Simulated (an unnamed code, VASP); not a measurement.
# PtS2 (1T PtS2 monolayer) in two plane-wave programs, part 2 of 2

Wanted: the spread between two codes on one cell, functional and k mesh. The structure shown is the end of the unnamed-code relaxation below.

VASP 6.6.1 and the unnamed code.

So far: The structure; the unnamed code: relaxation, PBE; VASP: single point, PBE; Side by side; Other set-ups; VASP: single point, PBE, spin-orbit coupling.

### Step 6. VASP: single point, PBE, spin-orbit coupling (continued)

Level of this step: PBE, spin-orbit coupling; plane waves and PAW (Pt, S) (VASP).

Numbers of over 12 decimals in the logs are rounded to 6 here.

Parts of OUTCAR (step 6):

```text
 POSITION                                       TOTAL-FORCE (eV/Angst)
 -----------------------------------------------------------------------------------
      0.00000      0.00000      7.89000        -0.000000      0.000000      0.000000
     -0.00000      2.06343      9.11844        -0.000000     -0.000000      0.012726
      1.78698      1.03171      6.66156         0.000000      0.000000     -0.012726
 -----------------------------------------------------------------------------------
    total drift:                               -0.000000      0.000000      0.000000

  FREE ENERGIE OF THE ION-ELECTRON SYSTEM (eV)
  ---------------------------------------------------
  free  energy   TOTEN  =       -15.8475651283 eV

  energy  without entropy=      -15.8475651214  energy(sigma->0) =      -15.84756512

 magnetization (x)
# of ion       s       p       d       tot
------------------------------------------
    1       -0.000   0.000   0.000  -0.000
    2        0.000   0.000   0.000   0.000
    3        0.000   0.000   0.000   0.000
--------------------------------------------------
tot         -0.000   0.000   0.000   0.000

 magnetization (y)
# of ion       s       p       d       tot
------------------------------------------
    1        0.000   0.000   0.000   0.000
    2        0.000   0.000   0.000   0.000
    3        0.000   0.000   0.000   0.000
--------------------------------------------------
tot          0.000   0.000   0.000   0.000

 magnetization (z)
# of ion       s       p       d       tot
------------------------------------------
    1        0.000  -0.000  -0.000   0.000
    2        0.000   0.000   0.000   0.000
    3        0.000   0.000   0.000   0.000
--------------------------------------------------
tot          0.000  -0.000  -0.000   0.000

[... 1 part as in an earlier step ...]

[... 2 further parts left out ...]
[key lines of the parts left out:]
E-fermi :  -1.5139
```

### Step 7. The unnamed code: single point, PBE, spin-orbit coupling

The same cell, functional, mesh and smearing now go to the unnamed code.

The cell is taken from a series of runs on this material, whose earlier steps may have relaxed, scaled, displaced or heated it; both programs get it as it stands.

input.yaml

```yaml
crystal:
  lattice:
    - [3.5739605337, 0.0, 0.0]
    - [-1.7869802668, 3.0951406143, 0.0]
    - [0.0, 0.0, 15.78]
  atoms:
    - { symbol: Pt, position: [0.0, 0.0, 0.5] }
    - { symbol: S, position: [0.3333333333, 0.6666666667, 0.5778481535] }
    - { symbol: S, position: [0.6666666667, 0.3333333333, 0.4221518465] }
kpoints:
  mp_grid: { grid: [7, 7, 1] }
  band_path:
    path:
      - [0.0, 0.0, 0.0]
      - [0.5, 0.0, 0.0]
      - [0.3333333333, 0.3333333333, 0.0]
      - [0.0, 0.0, 0.0]
    npoints: 15
scf:
  occupations: { method: fermi_dirac, width: 0.05 }
  n_extra_bands: 8
  max_iter: 120
hamiltonian:
  xc: pbe
  pseudopotentials: { kind: nc_fr }
magnetization:
  noncollinear: true
  spin_orbit: true
basis:
  ecutwfc: 910.0
output:
  write_bands: true
  eigenvalues: true
checkpoint:
  write: ck
```

The run is started by

```bash
> dft run input.yaml --threads 4 --pin off --max-ram 10240MiB --backend cpu --events-out ev --progress --plain --runs-dir out
```

Output:

```text
Warning: basis.ecutwfc = 910 eV is below the records' recommended 1142.878222 eV, and the density's cutoff is lower with it unless basis.ecutrho_ratio is high enough to keep the records' density cutoff: compare with a run at a higher cutoff
[...]
k-point 0: bands = [... 26 lower, -1.5680, -1.5680, -1.3564, -1.3564, 1.9103, 1.9103, 2.1773, 2.1773, ... 4 higher]
  k-point 1: bands = [... 26 lower, -1.4116, -1.4116, -1.1084, -1.1084, 1.0781, 1.0781, 1.7887, 1.7887, ... 4 higher]
  k-point 2: bands = [... 26 lower, -1.6636, -1.6636, -1.2946, -1.2946, 0.7513, 0.7513, 1.6344, 1.6344, ... 4 higher]
  k-point 7: bands = [... 26 lower, -2.2011, -2.2011, -1.5600, -1.5600, 0.8303, 0.8303, 1.3033, 1.3033, ... 4 higher]
[key lines of the parts left out:]
SCF converged after 9 iterations
Magnetization: |M| = 0.0000 μB,  M = (+0.0000, +0.0000, +0.0000) μB
Free energy (F): -4161.351237 eV
Fermi energy:    -0.165017 eV
```

Wall time 20 s (4 threads of Intel Xeon Platinum 8488C (Sapphire Rapids), shared host); peak memory 1.7 GiB.

### Step 8. Differences

What differs besides the data sets and the points named for the pairs above, as far as they apply: spin-orbit coupling enters by fully relativistic files in the unnamed code and inside the spheres in VASP; the data sets hold 30 valence electrons in the unnamed code (NC_fr files) and 22 in VASP; the cutoff is 910 eV in the unnamed code and 400 eV in VASP. Total energies have different zeros and are not compared.

Both answers:

| quantity | unnamed code | VASP | difference |
| --- | --- | --- | --- |
| gap on the k mesh (eV) | 1.850 | 1.853 | -0.004 |

A gap on the mesh is an upper bound, since the band edges may lie between its points.

### Step 9. Further runs

Further runs change the set-up of one program: the unnamed code's method, potentials or start, or VASP's data sets, cutoff or form of LDA. The table gives the unnamed code less VASP for each quantity, since a change that brings one quantity closer may part another.

| run | gap on the k mesh (eV) |
| --- | --- |
| as above | -0.0038 |
| VASP with the data sets Pt_sv_GW and S_GW and a cutoff of 520 eV | 0.015 |
| VASP with the data sets Pt and S_h and a cutoff of 650 eV | 2.3e-4 |

### Step 10. Outcome

| Quantity | Value |
| --- | --- |
| r.m.s. force difference (single point, PBE) | 18 meV/Å |
| difference in gap on the k mesh (single point, PBE, spin-orbit coupling) | -0.0038 eV |

The r.m.s. force difference is 18 meV/Å (single point, PBE), beyond the 12 meV/Å picked in this series as the mark of a large difference. Single point, PBE, VASP with the data sets Pt_sv_GW and S_GW and a cutoff of 520 eV: r.m.s. force difference goes from 18 to 6.8 meV/Å; the difference in pressure goes from 0.12 to 0.23 GPa; the difference in gap on the k mesh goes from 6.0e-5 to 0.0042 eV. Single point, PBE, VASP with the data sets Pt and S_h and a cutoff of 650 eV: r.m.s. force difference goes from 18 to 9.7 meV/Å; the difference in pressure goes from 0.12 to 0.072 GPa; the difference in gap on the k mesh goes from 6.0e-5 to 0.0031 eV. Single point, PBE, spin-orbit coupling, VASP with the data sets Pt_sv_GW and S_GW and a cutoff of 520 eV: the difference in gap on the k mesh goes from -0.0038 to 0.015 eV. Single point, PBE, spin-orbit coupling, VASP with the data sets Pt and S_h and a cutoff of 650 eV: the difference in gap on the k mesh goes from -0.0038 to 2.3e-4 eV. Such differences can come from data sets, numerical settings and the points named under the comparisons, not from the functional's error against experiment.

[Lines on the potential files, build, host, timing and source positions are cut from VASP's logs without a mark.]

[Logs are printed without paths, hosts, clocks, repeated set-up lines and the standing remarks that a program may print on its own settings, such as how far it seeks lower states.]

[Hosts, paths, dates, database ids (printed as entryN), source tags and the programs' standing remarks are cut or masked in the printed files.]
